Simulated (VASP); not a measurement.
Data:

```
CELL_PARAMETERS angstrom
      4.06420     0.00000     0.00000
      0.00000     4.06420     0.00000
      0.00000     0.00000     4.06420
ATOMIC_POSITIONS crystal
  Sr 0.50000 0.50000 0.50000
  Sn 0.00000 0.00000 0.00000
  O  0.50000 0.00000 0.00000
  O  0.00000 0.50000 0.00000
  O  0.00000 0.00000 0.50000
```

All values below come from PBEsol GGA, VASP's PBE PAW potentials (set 64) (plane waves; VASP). Settings: 520 eV cut-off, 10×10×10 Γ-centred mesh, Gaussian smearing of 0.010 eV, potentials Sr_sv Sn_d O.

Unless said otherwise, spin-orbit coupling is left out, though it shifts the bands of the heavy elements here.

Q: Estimate the energy per atom (σ→0), band gap (on the k-mesh) with the smallest direct gap where there is one.

A: 
| Quantity | Result |
|---|---|
| band gap (on the k-mesh) | 1.30 eV |
| smallest direct gap (on the k-mesh) | 2.15 eV |
| energy per atom (σ→0) | -6.603 eV/atom |

Total energies compare only between runs with the same potentials, cut-off and functional.

The structure comes from a computed database's SrSnO3 entry (Pm-3m); how it stands against other phases isn't given here. It was relaxed first.
